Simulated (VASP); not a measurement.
# LuBi (F-43m) in VASP: single point with r2SCAN

Aim: the single point of LuBi with r2SCAN.

Everything below comes from runs of VASP 6.6.1. Logs are shortened: lines on timing, memory, paths and dates and some standing lists are left out, and cuts for length are marked.

## 1. The cell of the first run

It takes space group F-43m (No. 216, cubic). Conventional cell: a = 6.925 Å, b = 6.925 Å, c = 6.925 Å, α = 90.00°, β = 90.00°, γ = 90.00°. Lu (site symmetry -43m) has 4 Bi at 3.00 Å within 3.9 Å. Within 3.9 Å of Bi (site symmetry -43m) lie 4 Lu at 3.00 Å.

## 2. Single point, r2SCAN

POSCAR

```
LuBi
1.0
    0.0000000000      3.4623562563      3.4623562563
    3.4623562563      0.0000000000      3.4623562563
    3.4623562563      3.4623562563      0.0000000000
Lu Bi
1 1
Direct
    0.0000000000      0.0000000000      0.0000000000
    0.2500000000      0.2500000000      0.2500000000
```

INCAR.step1

```
SYSTEM = LuBi
PREC = Accurate
ENCUT = 660
ISMEAR = 0
SIGMA = 0.01
LREAL = .False.
LASPH = .True.
NELM = 120
NBANDS = 27
GGA = PE
ALGO = Normal
EDIFF = 1E-5
LWAVE = .True.
LCHARG = .False.
GGA_COMPAT = .False.
```

INCAR.step2

```
SYSTEM = LuBi
PREC = Accurate
ENCUT = 660
EDIFF = 1E-6
ISMEAR = 0
SIGMA = 0.01
LREAL = .False.
LASPH = .True.
NELM = 120
ALGO = Normal
ISIF = 2
LWAVE = .False.
LCHARG = .False.
METAGGA = R2SCAN
LMIXTAU = .True.
NBANDS = 27
ISTART = 1
GGA_COMPAT = .False.
```

KPOINTS

```
Automatic mesh
0
Gamma
  6 6 6
  0 0 0
```

Potentials or basis: VASP PAW PBE potentials, release 64 (Lu, Bi_d).

On the command line:

```
$ cat potpaw_PBE.64/Lu/POTCAR potpaw_PBE.64/Bi_d/POTCAR > POTCAR
$ cp INCAR.step1 INCAR
$ mpirun -np 1 vasp_std > vasp.out
$ cp INCAR.step2 INCAR
$ mpirun -np 1 vasp_std > vasp.out
```

OUTCAR:

```text
SYSTEM = LuBi
   PREC = Accurate
   ENCUT = 660
   EDIFF = 1E-6
   ISMEAR = 0
   LREAL = .False.
   LASPH = .True.
   NELM = 120
   ISIF = 2
   METAGGA = R2SCAN
   ISTART = 1

 ion  position               nearest neighbor table
   1  0.000  0.000  0.000-   2 3.00   2 3.00   2 3.00   2 3.00
   2  0.250  0.250  0.250-   1 3.00   1 3.00   1 3.00   1 3.00

  LATTYP: Found a face centered cubic cell.
 ALAT       =     6.9247125126

  Lattice vectors:

 A1 = (   0.0000000000,   3.4623562563,   3.4623562563)
 A2 = (   3.4623562563,   0.0000000000,   3.4623562563)
 A3 = (   3.4623562563,   3.4623562563,   0.0000000000)

Analysis of symmetry for initial positions (statically):
=====================================================================
 Subroutine PRICEL returns:
 Original cell was already a primitive cell.

 Routine SETGRP: Setting up the symmetry group for a
 face centered cubic supercell.

 Subroutine GETGRP returns: Found 24 space group operations
 (whereof 24 operations were pure point group operations)
 out of a pool of 48 trial point group operations.

The static configuration has the point symmetry T_d .

Analysis of symmetry for dynamics (positions and initial velocities):
=====================================================================
 Subroutine PRICEL returns:
 Original cell was already a primitive cell.

 Routine SETGRP: Setting up the symmetry group for a
 face centered cubic supercell.

 Subroutine GETGRP returns: Found 24 space group operations
 (whereof 24 operations were pure point group operations)
 out of a pool of 48 trial point group operations.

The dynamic configuration has the point symmetry T_d .

 Subroutine INISYM returns: Found 24 space group operations
 (whereof 24 operations are pure point group operations),
 and found     1 'primitive' translations

----------------------------------------------------------------------------------------

                                     Primitive cell

  volume of cell :      83.0128

  direct lattice vectors                    reciprocal lattice vectors
     0.000000000  3.462356256  3.462356256    -0.144410327  0.144410327  0.144410327
     3.462356256  0.000000000  3.462356256     0.144410327 -0.144410327  0.144410327
     3.462356256  3.462356256  0.000000000     0.144410327  0.144410327 -0.144410327

  length of vectors
     4.896511175  4.896511175  4.896511175     0.250126024  0.250126024  0.250126024

  position of ions in fractional coordinates (direct lattice)
     0.000000000  0.000000000  0.000000000
     0.250000000  0.250000000  0.250000000

  ion indices of the primitive-cell ions
   primitive index   ion index
                 1           1
                 2           2

----------------------------------------------------------------------------------------

 KPOINTS: Automatic mesh

Automatic generation of k-mesh.
 Grid dimensions read from file:
 generate k-points for:    6    6    6

 Generating k-lattice:

  Cartesian coordinates                     Fractional coordinates (reciprocal lattice)
    -0.024068388  0.024068388  0.024068388     0.166666667  0.000000000  0.000000000
     0.024068388 -0.024068388  0.024068388     0.000000000  0.166666667  0.000000000
     0.024068388  0.024068388 -0.024068388     0.000000000  0.000000000  0.166666667

  Length of vectors
     0.041687671  0.041687671  0.041687671

  Shift w.r.t. Gamma in fractional coordinates (k-lattice)
     0.000000000  0.000000000  0.000000000

 Subroutine IBZKPT returns following result:
 ===========================================

 Found     16 irreducible k-points:

 Following reciprocal coordinates:
            Coordinates               Weight
  0.000000  0.000000  0.000000      1.000000
  0.166667  0.000000  0.000000      8.000000
  0.333333  0.000000  0.000000      8.000000
  0.500000  0.000000  0.000000      4.000000
  0.166667  0.166667  0.000000      6.000000
  0.333333  0.166667  0.000000     24.000000
[... 8 lines left out ...]
 -0.333333  0.333333  0.166667     24.000000
 -0.333333  0.500000  0.166667     12.000000
   k-points           NKPTS =     16   k-points in BZ     NKDIM =     16   number of bands    NBANDS=     27
   number of dos      NEDOS =    301   number of ions     NIONS =      2
   total plane-waves  NPLWV =  74088
   dimension x,y,z NGX =    42 NGY =   42 NGZ =   42
   dimension x,y,z NGXF=    84 NGYF=   84 NGZF=   84
   ions per type =               1   1
   NGX,Y,Z   is equivalent  to a cutoff of  14.26, 14.26, 14.26 a.u.
   NGXF,Y,Z  is equivalent  to a cutoff of  28.52, 28.52, 28.52 a.u.
 SYSTEM =  LuBi
   PREC   = accura    normal or accurate (medium, high low for compatibility)
   ISTART =      1    job   : 0-new  1-cont  2-samecut
   ICHARG =      0    charge: 1-file 2-atom 10-const
   ISPIN  =      1    spin polarized calculation?
   LNONCOLLINEAR =      F non collinear calculations
   LSORBIT =      F    spin-orbit coupling
   LASPH  =      T    aspherical Exc in radial PAW
   ENCUT  =  660.0 eV  48.51 Ry    6.96 a.u.  10.26 10.26 10.26*2*pi/ulx,y,z
   NELM   =    120;   NELMIN=  2; NELMDL=  0     # of ELM steps
   EDIFF  = 0.1E-05   stopping-criterion for ELM
   LREAL  =      F    real-space projection
[... 7 lines left out ...]
   TEBEG  =    0.0;   TEEND  =   0.0 temperature during run
   PSTRESS=    0.0 pullay stress
   NELECT =      40.0000    total number of electrons
   NUPDOWN=      -1.0000    fix difference up-down
   EMIN   =  10.00;   EMAX   =-10.00  energy-range for DOS
   EFERMI =   0.00;   METHOD = LEGACY
   ISMEAR =     0;   SIGMA  =   0.01  broadening in eV -4-tet -1-fermi 0-gaus
   EFERMI_NEDOS =   21; number of points for ismear=-14 and -15
   IALGO  =     38    algorithm
   IMIX   =      4    mixing-type and parameters
     AMIX     =   0.40;   BMIX     =  1.00
     AMIX_MAG =   1.60;   BMIX_MAG =  1.00
  volume/ion in A,a.u.               =      41.51       280.10
  Fermi-wavevector in a.u.,A,eV,Ry     =   1.283452  2.425373 22.412195  1.647250
  Thomas-Fermi vector in A             =   2.415704
   LORBIT       =      0    0 simple, 1 ext, 2 COOP (PROOUT), +10 PAW based schemes
   METAGGA = R2SCAN    functional components
   LHFCALC =     F    Hartree Fock is set to
   AEXX    =    0.0000 exact exchange contribution
   IVDW    =     0    specifies the selected vdW correction
   LEPSILON=     F    determine dielectric tensor
   LRPA    =     F    only Hartree local field effects (RPA)
 non-spin polarized calculation
 Gauss-broadening in eV      SIGMA  =   0.01
  energy-cutoff  :      660.00
  volume of cell :       83.01
 maximum number of plane-waves:      3250
 NGX is ok and might be reduce to    42
   NGX = 21   NGY = 21   NGZ = 21

 number of electron      40.0000003 magnetization

 Free energy of the ion-electron system (eV)
  ---------------------------------------------------
  ext. energy  EPLUGINS =         0.00000000
  ---------------------------------------------------
  free energy    TOTEN  =       -97.49903450 eV

  energy without entropy =      -97.49903450  energy(sigma->0) =      -97.49903450

 E-fermi :   1.5138     XC(G=0):  -9.1684

 val. band max:        1.3882078131   @ k =   0.5000   0.5000   0.0000
 cond. band min:       3.2046508094   @ k =   0.5000   0.5000   0.0000
 fundamental gap:      1.8164429964
 Fermi energy:         1.5138165086

 k-point     1 :       0.0000    0.0000    0.0000
  band No.  band energies     occupation
      1     -56.3713      2.00000
      2     -26.3679      2.00000
      3     -26.3679      2.00000
      4     -26.3679      2.00000
      5     -19.7108      2.00000
      6     -19.7108      2.00000
[... 19 lines left out ...]
     26       8.5571      0.00000
     27       8.9512      0.00000

 k-point     2 :       0.1667    0.0000    0.0000
  band No.  band energies     occupation
      1     -56.3712      2.00000
      2     -26.3695      2.00000
      3     -26.3679      2.00000
      4     -26.3679      2.00000
      5     -19.7157      2.00000
      6     -19.7121      2.00000
[... 19 lines left out ...]
     26       8.0932      0.00000
     27       8.8029      0.00000

 k-point     3 :       0.3333    0.0000    0.0000
  band No.  band energies     occupation
      1     -56.3712      2.00000
      2     -26.3727      2.00000
      3     -26.3679      2.00000
      4     -26.3679      2.00000
      5     -19.7257      2.00000
      6     -19.7141      2.00000
[... 19 lines left out ...]
     26       7.0327      0.00000
     27       9.2384      0.00000

 k-point     4 :       0.5000    0.0000    0.0000
  band No.  band energies     occupation
      1     -56.3711      2.00000
      2     -26.3743      2.00000
      3     -26.3679      2.00000
      4     -26.3679      2.00000
      5     -19.7306      2.00000
      6     -19.7149      2.00000
[... 19 lines left out ...]
     26       6.3256      0.00000
     27      10.3486      0.00000

 k-point     5 :       0.1667    0.1667    0.0000
  band No.  band energies     occupation
      1     -56.3712      2.00000
      2     -26.3699      2.00000
      3     -26.3680      2.00000
      4     -26.3680      2.00000
      5     -19.7174      2.00000
      6     -19.7125      2.00000
[... 19 lines left out ...]
     26       7.4266      0.00000
     27       8.6659      0.00000

 k-point     6 :       0.3333    0.1667    0.0000
  band No.  band energies     occupation
      1     -56.3712      2.00000
      2     -26.3721      2.00000
      3     -26.3683      2.00000
      4     -26.3680      2.00000
      5     -19.7243      2.00000
      6     -19.7154      2.00000
[... 19 lines left out ...]
     26       7.3589      0.00000
     27       8.9751      0.00000

 k-point     7 :       0.5000    0.1667    0.0000
  band No.  band energies     occupation
      1     -56.3711      2.00000
      2     -26.3736      2.00000
      3     -26.3689      2.00000
      4     -26.3679      2.00000
      5     -19.7296      2.00000
      6     -19.7179      2.00000
[... 19 lines left out ...]
     26       7.0369      0.00000
     27      10.1419      0.00000

 k-point     8 :      -0.3333    0.1667    0.0000
  band No.  band energies     occupation
      1     -56.3711      2.00000
      2     -26.3730      2.00000
      3     -26.3691      2.00000
      4     -26.3679      2.00000
      5     -19.7279      2.00000
      6     -19.7176      2.00000
[... 19 lines left out ...]
     26       6.9586      0.00000
     27       9.3293      0.00000

 k-point     9 :      -0.1667    0.1667    0.0000
  band No.  band energies     occupation
      1     -56.3712      2.00000
      2     -26.3711      2.00000
      3     -26.3684      2.00000
      4     -26.3678      2.00000
      5     -19.7211      2.00000
      6     -19.7146      2.00000
[... 19 lines left out ...]
     26       7.9356      0.00000
     27       8.7433      0.00000

 k-point    10 :       0.3333    0.3333    0.0000
  band No.  band energies     occupation
      1     -56.3711      2.00000
      2     -26.3738      2.00000
      3     -26.3681      2.00000
      4     -26.3681      2.00000
      5     -19.7288      2.00000
      6     -19.7158      2.00000
[... 19 lines left out ...]
     26       7.5106      0.00000
     27       9.2497      0.00000

 k-point    11 :       0.5000    0.3333    0.0000
  band No.  band energies     occupation
      1     -56.3711      2.00000
      2     -26.3744      2.00000
      3     -26.3690      2.00000
      4     -26.3681      2.00000
      5     -19.7315      2.00000
      6     -19.7190      2.00000
[... 19 lines left out ...]
     26       8.4383      0.00000
     27       9.5241      0.00000

 k-point    12 :      -0.3333    0.3333    0.0000
  band No.  band energies     occupation
      1     -56.3711      2.00000
      2     -26.3728      2.00000
      3     -26.3708      2.00000
      4     -26.3680      2.00000
      5     -19.7294      2.00000
      6     -19.7218      2.00000
[... 19 lines left out ...]
     26       8.3767      0.00000
     27       9.2744      0.00000

 k-point    13 :       0.5000    0.5000    0.0000
  band No.  band energies     occupation
      1     -56.3711      2.00000
      2     -26.3757      2.00000
      3     -26.3682      2.00000
      4     -26.3682      2.00000
      5     -19.7341      2.00000
      6     -19.7175      2.00000
[... 19 lines left out ...]
     26       8.7446      0.00000
     27       9.6199      0.00000

 k-point    14 :       0.5000    0.3333    0.1667
  band No.  band energies     occupation
      1     -56.3711      2.00000
      2     -26.3731      2.00000
      3     -26.3694      2.00000
      4     -26.3680      2.00000
      5     -19.7283      2.00000
      6     -19.7186      2.00000
[... 19 lines left out ...]
     26       7.8499      0.00000
     27       9.0932      0.00000

 k-point    15 :      -0.3333    0.3333    0.1667
  band No.  band energies     occupation
      1     -56.3711      2.00000
      2     -26.3729      2.00000
      3     -26.3706      2.00000
      4     -26.3681      2.00000
      5     -19.7296      2.00000
      6     -19.7211      2.00000
[... 19 lines left out ...]
     26       8.2249      0.00000
     27       9.9104      0.00000

 k-point    16 :      -0.3333    0.5000    0.1667
  band No.  band energies     occupation
      1     -56.3711      2.00000
      2     -26.3740      2.00000
      3     -26.3699      2.00000
      4     -26.3682      2.00000
      5     -19.7314      2.00000
      6     -19.7203      2.00000
[... 19 lines left out ...]
     26       9.0615      0.00000
     27       9.6221      0.00000

------------------------ aborting loop because EDIFF is reached ----------------------------------------

  FORCE on cell =-STRESS in cart. coord.  units (eV):
  Direction    XX          YY          ZZ          XY          YZ          ZX
  --------------------------------------------------------------------------------------
  -------------------------------------------------------------------------------------
  Total        0.0434328      0.0434328      0.0434328      0.0000000     -0.0000000      0.0000000
  in kB        0.8382686      0.8382686      0.8382686      0.0000000     -0.0000000      0.0000000
  external PRESSURE =       0.8382686 kB  Pullay stress =       0.0000000 kB

 VOLUME and BASIS-vectors are now :
 -----------------------------------------------------------------------------
  energy-cutoff  :      660.00
  volume of cell :       83.01
      direct lattice vectors                 reciprocal lattice vectors
     0.000000000  3.462356256  3.462356256    -0.144410327  0.144410327  0.144410327
     3.462356256  0.000000000  3.462356256     0.144410327 -0.144410327  0.144410327
     3.462356256  3.462356256  0.000000000     0.144410327  0.144410327 -0.144410327

 POSITION                                       TOTAL-FORCE (eV/Angst)
 -----------------------------------------------------------------------------------
      0.00000      0.00000      0.00000         0.000000      0.000000      0.000000
      1.73118      1.73118      1.73118        -0.000000     -0.000000     -0.000000
 -----------------------------------------------------------------------------------
    total drift:                                0.000000      0.000000      0.000000

  FREE ENERGIE OF THE ION-ELECTRON SYSTEM (eV)
  ---------------------------------------------------
  free  energy   TOTEN  =       -97.4990345010 eV

  energy  without entropy=      -97.4990345010  energy(sigma->0) =      -97.49903450
```

Run time: 4.5 min. Hardware: 1 thread of Intel Xeon 8481C, shared host; peak memory 0.32 GiB.

What came out:

| Item | Value |
| --- | --- |
| Free energy | -97.4990 eV |
| Pressure | 0.1 GPa |
| Band gap on the k mesh | 1.82 eV |

Caveat: the structure was generated, so it needn't be the stable form of LuBi; the PAW data sets were made with another functional, which shifts forces and pressure a little; spin-orbit coupling is left out, which moves the levels of the heavy elements.
